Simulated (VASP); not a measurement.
# CoGe (P4/mmm) in VASP: single point with r2SCAN

Aim: the single point of CoGe with r2SCAN.

Program: VASP 6.6.1. These are calculated values, not measurements. Logs are shortened: lines on timing, memory, paths and dates and some standing lists are left out, and cuts for length are marked.

**1. The cell of the first run**

It takes space group P4/mmm (No. 123, tetragonal). The conventional cell has a = 2.871 Å, b = 2.871 Å, c = 3.006 Å, α = 90.00°, β = 90.00°, γ = 90.00°. Co (site symmetry 4/mmm) has 8 Ge at 2.53 Å and 6 Co at 2.87 to 3.01 Å within 3.3 Å. Within 3.3 Å of Ge (site symmetry 4/mmm) lie 8 Co at 2.53 Å and 6 Ge at 2.87 to 3.01 Å.

**2. Single point, r2SCAN**

Contents of POSCAR:

```
CoGe
1.0
    2.8714110920      0.0000000000      0.0000000000
    0.0000000000      2.8714110920      0.0000000000
    0.0000000000      0.0000000000      3.0056397975
Co Ge
1 1
Direct
    0.0000000000      0.0000000000      0.0000000000
    0.5000000000      0.5000000000      0.5000000000
```

Contents of INCAR.step1:

```
  PREC = Accurate
  ENCUT = 520
  ISMEAR = 0
  SIGMA = 0.1
  LREAL = F
  LASPH = T
  NELM = 80
  NBANDS = 18
  GGA = PE
  ALGO = Normal
  EDIFF = 1E-4
  LWAVE = T
  LCHARG = F
```

Contents of INCAR.step2:

```
  PREC = Accurate
  ENCUT = 520
  EDIFF = 1E-6
  ISMEAR = 0
  SIGMA = 0.1
  LREAL = F
  LASPH = T
  NELM = 80
  ALGO = Normal
  ISIF = 2
  LWAVE = F
  LCHARG = T
  METAGGA = R2SCAN
  LMIXTAU = T
  LELF = T
  LVHAR = T
  NBANDS = 18
  ISTART = 1
```

Contents of KPOINTS:

```
regular mesh
0
Gamma
  16 16 12
```

Potentials or basis: VASP PAW PBE potentials, release 64 (Co, Ge_d).

On the command line:

```sh
> cat potpaw_PBE.64/Co/POTCAR potpaw_PBE.64/Ge_d/POTCAR > POTCAR
> cp INCAR.step1 INCAR
> mpirun -np 1 vasp_std > vasp.out
> cp INCAR.step2 INCAR
> mpirun -np 1 vasp_std > vasp.out
```

OUTCAR:

```text
PREC = Accurate
   ENCUT = 520
   EDIFF = 1E-6
   ISMEAR = 0
   LREAL = F
   LASPH = T
   NELM = 80
   ISIF = 2
   METAGGA = R2SCAN
   ISTART = 1

 ion  position               nearest neighbor table
   1  0.000  0.000  0.000-   2 2.53   2 2.53   2 2.53   2 2.53   2 2.53   2 2.53   2 2.53   2 2.53

   2  0.500  0.500  0.500-   1 2.53   1 2.53   1 2.53   1 2.53   1 2.53   1 2.53   1 2.53   1 2.53

  LATTYP: Found a simple tetragonal cell.
 ALAT       =     2.8714110920
 C/A-ratio  =     1.0467465999

  Lattice vectors:

 A1 = (   2.8714110920,   0.0000000000,   0.0000000000)
 A2 = (   0.0000000000,   2.8714110920,   0.0000000000)
 A3 = (   0.0000000000,   0.0000000000,   3.0056397975)

Analysis of symmetry for initial positions (statically):
=====================================================================
 Subroutine PRICEL returns:
 Original cell was already a primitive cell.

 Routine SETGRP: Setting up the symmetry group for a
 simple tetragonal supercell.

 Subroutine GETGRP returns: Found 16 space group operations
 (whereof 16 operations were pure point group operations)
 out of a pool of 16 trial point group operations.

The static configuration has the point symmetry D_4h.

Analysis of symmetry for dynamics (positions and initial velocities):
=====================================================================
 Subroutine PRICEL returns:
 Original cell was already a primitive cell.

 Routine SETGRP: Setting up the symmetry group for a
 simple tetragonal supercell.

 Subroutine GETGRP returns: Found 16 space group operations
 (whereof 16 operations were pure point group operations)
 out of a pool of 16 trial point group operations.

The dynamic configuration has the point symmetry D_4h.

 Subroutine INISYM returns: Found 16 space group operations
 (whereof 16 operations are pure point group operations),
 and found     1 'primitive' translations

----------------------------------------------------------------------------------------

                                     Primitive cell

  volume of cell :      24.7815

  direct lattice vectors                    reciprocal lattice vectors
[... 80 lines left out ...]
   ICHARG =      0    charge: 1-file 2-atom 10-const
   ISPIN  =      1    spin polarized calculation?
   LNONCOLLINEAR =      F non collinear calculations
   LSORBIT =      F    spin-orbit coupling
   LASPH  =      T    aspherical Exc in radial PAW
   ENCUT  =  520.0 eV  38.22 Ry    6.18 a.u.   5.34  5.34  5.59*2*pi/ulx,y,z
   NELM   =     80;   NELMIN=  2; NELMDL=  0     # of ELM steps
   EDIFF  = 0.1E-05   stopping-criterion for ELM
   LREAL  =      F    real-space projection
   EDIFFG = 0.1E-04   stopping-criterion for IOM
   NSW    =      0    number of steps for IOM
   IBRION =     -1    ionic relax: 0-MD 1-quasi-New 2-CG
   NFREE  =      0    steps in history (QN), initial steepest desc. (CG)
   ISIF   =      2    stress and relaxation
   ISYM   =      2    0-nonsym 1-usesym 2-fastsym
   POTIM  = 0.5000    time-step for ionic-motion
   TEBEG  =    0.0;   TEEND  =   0.0 temperature during run
   PSTRESS=    0.0 pullay stress
   NELECT =      23.0000    total number of electrons
   NUPDOWN=      -1.0000    fix difference up-down
   EMIN   =  10.00;   EMAX   =-10.00  energy-range for DOS
   EFERMI =   0.00;   METHOD = LEGACY
   ISMEAR =     0;   SIGMA  =   0.10  broadening in eV -4-tet -1-fermi 0-gaus
   EFERMI_NEDOS =   21; number of points for ismear=-14 and -15
   IALGO  =     38    algorithm
   IMIX   =      4    mixing-type and parameters
     AMIX     =   0.40;   BMIX     =  1.00
     AMIX_MAG =   1.60;   BMIX_MAG =  1.00
  volume/ion in A,a.u.               =      12.39        83.62
  Fermi-wavevector in a.u.,A,eV,Ry     =   1.596890  3.017684 34.695622  2.550056
  Thomas-Fermi vector in A             =   2.694582
   LORBIT       =      0    0 simple, 1 ext, 2 COOP (PROOUT), +10 PAW based schemes
   METAGGA = R2SCAN    functional components
   LHFCALC =     F    Hartree Fock is set to
   AEXX    =    0.0000 exact exchange contribution
   IVDW    =     0    specifies the selected vdW correction
   LEPSILON=     F    determine dielectric tensor
   LRPA    =     F    only Hartree local field effects (RPA)
 non-spin polarized calculation
 Gauss-broadening in eV      SIGMA  =   0.10
  energy-cutoff  :      520.00
  volume of cell :       24.78
 maximum number of plane-waves:       686
 NGX is ok and might be reduce to    24
   NGX = 11   NGY = 11   NGZ = 11

 number of electron      22.9999988 magnetization

 Free energy of the ion-electron system (eV)
  ---------------------------------------------------
  ext. energy  EPLUGINS =         0.00000000
  ---------------------------------------------------
  free energy    TOTEN  =       -26.72141929 eV

  energy without entropy =      -26.70571837  energy(sigma->0) =      -26.71356883

 E-fermi :  10.3794     XC(G=0): -14.4684

 val. band max:       10.3777798506   @ k =   0.3750   0.3125   0.5000
 cond. band min:      10.3842194200   @ k =   0.3125   0.0625   0.0833
 fundamental gap:      0.0064395694
 Fermi energy:        10.3794007388

 k-point     1 :       0.0000    0.0000    0.0000
  band No.  band energies     occupation
      1     -15.5007      2.00000
      2     -15.4620      2.00000
      3     -15.3508      2.00000
      4     -15.3504      2.00000
      5     -15.3504      2.00000
      6      -4.1249      2.00000
[... 481 lines left out ...]
      5     -15.3464      2.00000
      6      -0.1869      2.00000
[... 10 lines left out ...]
     17      21.2427      0.00000
     18      24.2915      0.00000

 [... further k-points ...]

------------------------ aborting loop because EDIFF is reached ----------------------------------------

  FORCE on cell =-STRESS in cart. coord.  units (eV):
  Direction    XX          YY          ZZ          XY          YZ          ZX
  --------------------------------------------------------------------------------------
  -------------------------------------------------------------------------------------
  Total       -1.1060425     -1.1060425     -0.9576430      0.0000000     -0.0000000     -0.0000000
  in kB      -71.5080124    -71.5080124    -61.9136680      0.0000000     -0.0000000     -0.0000000
  external PRESSURE =     -68.3098976 kB  Pullay stress =       0.0000000 kB

 VOLUME and BASIS-vectors are now :
 -----------------------------------------------------------------------------
  energy-cutoff  :      520.00
  volume of cell :       24.78
      direct lattice vectors                 reciprocal lattice vectors
     2.871411092  0.000000000  0.000000000     0.348260826  0.000000000  0.000000000
     0.000000000  2.871411092  0.000000000     0.000000000  0.348260826  0.000000000
     0.000000000  0.000000000  3.005639798     0.000000000  0.000000000  0.332707865

 POSITION                                       TOTAL-FORCE (eV/Angst)
 -----------------------------------------------------------------------------------
      0.00000      0.00000      0.00000         0.000000      0.000000      0.000000
      1.43571      1.43571      1.50282         0.000000      0.000000      0.000000
 -----------------------------------------------------------------------------------
    total drift:                                0.000000      0.000000     -0.000000

  FREE ENERGIE OF THE ION-ELECTRON SYSTEM (eV)
  ---------------------------------------------------
  free  energy   TOTEN  =       -26.7214192863 eV

  energy  without entropy=      -26.7057183672  energy(sigma->0) =      -26.71356883
```

OUTCAR.step1:

```text
PREC = Accurate
   ENCUT = 520
   ISMEAR = 0
   LREAL = F
   LASPH = T
[... 727 lines left out ...]
 -----------------------------------------------------------------------------------
      0.00000      0.00000      0.00000         0.000000      0.000000      0.000000
      1.43571      1.43571      1.50282         0.000000      0.000000      0.000000
 -----------------------------------------------------------------------------------
    total drift:                                0.000000      0.000000     -0.000000

  FREE ENERGIE OF THE ION-ELECTRON SYSTEM (eV)
  ---------------------------------------------------
  free  energy   TOTEN  =       -11.5612415464 eV

  energy  without entropy=      -11.5447822516  energy(sigma->0) =      -11.55301190
```

OSZICAR.step1:

```text
N       E                     dE             d eps       ncg     rms          rms(c)
DAV:   1     0.122345338323E+03    0.12235E+03   -0.10768E+04 12468   0.318E+03
DAV:   2    -0.813816390647E+00   -0.12316E+03   -0.11899E+03 11420   0.417E+02
DAV:   3    -0.123417316069E+02   -0.11528E+02   -0.11335E+02 12030   0.106E+02
DAV:   4    -0.125927842214E+02   -0.25105E+00   -0.25067E+00 12918   0.163E+01
DAV:   5    -0.126004471824E+02   -0.76630E-02   -0.76620E-02 14020   0.266E+00    0.106E+01
DAV:   6    -0.150040622698E+02   -0.24036E+01   -0.36109E+01 12358   0.613E+01    0.152E+01
DAV:   7    -0.115787694344E+02    0.34253E+01   -0.12832E+01 12038   0.455E+01    0.169E+00
DAV:   8    -0.115722332035E+02    0.65362E-02   -0.24550E-01 12978   0.439E+00    0.104E+00
DAV:   9    -0.115616193007E+02    0.10614E-01   -0.42027E-02 13830   0.222E+00    0.134E-01
DAV:  10    -0.115612657131E+02    0.35359E-03   -0.16618E-03 15930   0.646E-01    0.776E-02
DAV:  11    -0.115612415464E+02    0.24167E-04   -0.28488E-04  6934   0.209E-01
   1 F= -.11561242E+02 E0= -.11553012E+02  d E =-.164593E-01
```

Run time: 15 min. Hardware: 1 thread of AMD EPYC 7R13, shared host; peak memory 0.24 GiB.

What came out:

| Property | Result |
| --- | --- |
| Free energy | -26.7214 eV |
| Pressure | -6.8 GPa |

Caveat: the PAW data sets were made with another functional, which shifts forces and pressure a little.
